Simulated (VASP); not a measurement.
Given:

```
MgC62
1.0
    7.14656     0.00000     0.00000
    0.00000     7.14656     0.00000
    0.00000     0.00000     7.14656
C Mg
62 1
Direct
  0.50000   0.00000   0.00000
  0.62547   0.11820   0.13087
  0.75562   0.24346   0.00641
  0.86991   0.37197   0.12649
  0.75623   0.00494   0.24302
  0.87530   0.12573   0.37479
  0.00000   0.00000   0.00000
  0.12500   0.12500   0.12500
  0.25000   0.25000   0.00000
  0.37943   0.37205   0.12827
  0.50284   0.49758   0.99768
  0.63170   0.62675   0.13131
  0.75000   0.75000   0.00000
  0.87500   0.87500   0.12500
  0.25000   0.00000   0.25000
  0.37394   0.12448   0.37323
  0.49952   0.24348   0.24417
  0.75326   0.50191   0.24338
  0.87220   0.62109   0.36876
  0.50033   0.99883   0.49367
  0.62601   0.12926   0.61958
  0.74688   0.25199   0.49990
  0.87509   0.37446   0.63053
  0.75000   0.00000   0.75000
  0.87500   0.12500   0.87500
  0.00000   0.50000   0.00000
  0.12500   0.62500   0.12500
  0.25000   0.75000   0.00000
  0.37500   0.87500   0.12500
  0.00000   0.25000   0.25000
  0.12500   0.37500   0.37500
  0.25501   0.50265   0.24304
  0.38061   0.63089   0.36807
  0.50200   0.74839   0.25134
  0.62500   0.87500   0.37500
  0.00000   0.00000   0.50000
  0.12500   0.12500   0.62500
  0.24864   0.25540   0.49583
  0.37387   0.37707   0.62516
  0.62068   0.62364   0.62902
  0.74655   0.74453   0.50604
  0.87500   0.87500   0.62500
  0.25000   0.00000   0.75000
  0.37500   0.12500   0.87500
  0.49310   0.24314   0.75137
  0.62500   0.37500   0.87500
  0.75524   0.50579   0.74537
  0.87500   0.62500   0.87500
  0.00000   0.75000   0.25000
  0.12500   0.87500   0.37500
  0.00000   0.50000   0.50000
  0.12500   0.62500   0.62500
  0.25000   0.75000   0.50000
  0.37500   0.87500   0.62500
  0.00000   0.25000   0.75000
  0.12500   0.37500   0.87500
  0.25000   0.50000   0.75000
  0.37500   0.62500   0.87500
  0.50000   0.75000   0.75000
  0.62500   0.87500   0.87500
  0.00000   0.75000   0.75000
  0.12500   0.87500   0.87500
  0.49767   0.50390   0.49489
```
Cell charge -2.

Level of theory: PBE GGA, VASP's PBE PAW potentials (set 64) (plane waves; VASP). Settings: PREC = Normal, LREAL = Auto, ISYM = 0, NELECT = 252.0, EDIFF = 1E-5, 400 eV cut-off, 1×1×1 Γ-centred mesh, Gaussian smearing of 0.050 eV, potentials C Mg.

The cell is charged, with a uniform compensating background. The supercell is sampled at Γ alone, which is coarse: total energies, pressure and levels can be off, energies of defects by several tenths of an eV.

### Question
The ions are relaxed. Which structure does the run end with?

### Answer

```
MgC62
1.0
    7.14656     0.00000     0.00000
    0.00000     7.14656     0.00000
    0.00000     0.00000     7.14656
C Mg
62 1
Direct
  0.49950   0.99973   0.99937
  0.62022   0.12812   0.12777
  0.74726   0.25290   0.00252
  0.87204   0.37991   0.12778
  0.74727   0.00285   0.25253
  0.87202   0.12809   0.37958
  0.99862   0.00148   0.00121
  0.12221   0.12691   0.12663
  0.24677   0.25084   0.99895
  0.37174   0.37384   0.12394
  0.49969   0.50045   0.00024
  0.62626   0.62837   0.12395
  0.74930   0.75341   0.99893
  0.87321   0.87792   0.12661
  0.24677   0.99923   0.25054
  0.37175   0.12423   0.37355
  0.48466   0.24020   0.23984
  0.75997   0.51549   0.23989
  0.87591   0.62837   0.37353
  0.49971   0.00052   0.50015
  0.62629   0.12422   0.62807
  0.75996   0.24018   0.51517
  0.87588   0.37383   0.62807
  0.74932   0.99924   0.75305
  0.87326   0.12691   0.87760
  0.00044   0.50068   0.99943
  0.12274   0.62595   0.12299
  0.25039   0.74976   0.99849
  0.37418   0.87739   0.12302
  0.99728   0.25289   0.25257
  0.12373   0.37630   0.37602
  0.24757   0.50286   0.24809
  0.36359   0.63650   0.36097
  0.49726   0.75251   0.24811
  0.62382   0.87640   0.37600
  0.00043   0.99969   0.50036
  0.12273   0.12331   0.62562
  0.24763   0.24836   0.50258
  0.36360   0.36120   0.63619
  0.63894   0.63653   0.63618
  0.75177   0.75255   0.50255
  0.87684   0.87743   0.62560
  0.25039   0.99875   0.74948
  0.37420   0.12333   0.87711
  0.49731   0.24836   0.75225
  0.62384   0.37631   0.87608
  0.75174   0.50286   0.75220
  0.87678   0.62594   0.87709
  0.00091   0.75341   0.25052
  0.12317   0.87697   0.37580
  0.99962   0.50044   0.50011
  0.12627   0.62377   0.62350
  0.25149   0.74861   0.49648
  0.37634   0.87385   0.62347
  0.00094   0.25083   0.75311
  0.12317   0.37612   0.87664
  0.25159   0.49677   0.74831
  0.37635   0.62380   0.87354
  0.50340   0.74859   0.74827
  0.62400   0.87696   0.87664
  0.00137   0.74977   0.74949
  0.12502   0.87510   0.87484
  0.56171   0.43844   0.43803
```
Cell charge -2.

### Question
How much energy does the relaxation gain?

### Answer
The energy (σ→0) changes by -186.5 meV/atom, in 18 ionic steps.

The cell is a supercell with a defect, built from C (diamond): Mg_C-vac_C, charge -2. The run is not spin-polarised, so no state with unpaired spins was tried.
